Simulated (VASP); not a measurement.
VASP runs on SrZn2Sb2 (space group P-3m1) share one base input (PBE GGA, plane waves, VASP's PBE PAW potentials (set 64)) and change the settings named in each case.

**POSCAR**
```
Sr(ZnSb)2
1.0
  4.5128600000   0.0000000000   0.0000000000
 -2.2564300000   3.9082510000   0.0000000000
  0.0000000000   0.0000000000   7.7399000000
Sr Zn Sb
1 2 2
Cart
  0.0000000000   0.0000000000   0.0000000000
  2.2564322564   1.3027490306   2.8339643850
 -0.0000022564   2.6055019694   4.9059356150
 -0.0000022564   2.6055019694   2.1054849970
  2.2564322564   1.3027490306   5.6344150030
```

**KPOINTS**
```
K-points
0
gamma
7 7 4
0 0 0
```

### INCAR
```
! general
SYSTEM =Sr(ZnSb)2
PREC   =Accurate
ENCUT  =400
LREAL  =.FALSE.   ! projection in real space or not
LASPH  =.TRUE.   ! aspherical one-centre terms

! electronic loop
EDIFF  =1E-6   ! SCF stop (eV)
NELM   =100   ! most electronic steps
ALGO   =Normal
LMAXMIX=4

! smearing
ISMEAR =1
SIGMA  =0.1

! functional
GGA    =PE   ! PBE

! ions
ISIF   =2

! output
LWAVE  =.FALSE.
LCHARG =.FALSE.
```

POTCAR, in this order: Sr_sv Zn Sb (PBE.64 set). Program: vasp_std.

| change | electronic steps |
|---|---|
| base run | 14 |
| AMIX = 0.6, BMIX = 1.0, IMIX = 4 | 14 |
| AMIX = 0.2, BMIX = 3.0, IMIX = 1 | 94 |
| AMIX = 0.6, BMIX = 1.0, IMIX = 1 | 19 |
| AMIX = 0.6, BMIX = 3.0, IMIX = 1 | 38 |
 Unless said otherwise, spin-orbit coupling is left out, though it shifts the bands of the heavy elements here.

Left out are runs that ran out of time, are held back, or changed the cell or the kind of run, fixed moments of cells without a moment, rows past the twelfth, gaps on odd meshes, pressures of charged cells and columns that move by less than the noise.

The structure comes from a computed database's SrZn2Sb2 entry (P-3m1); how it stands against other phases isn't given here. The cell was not relaxed at this level, forces remain on its atoms.
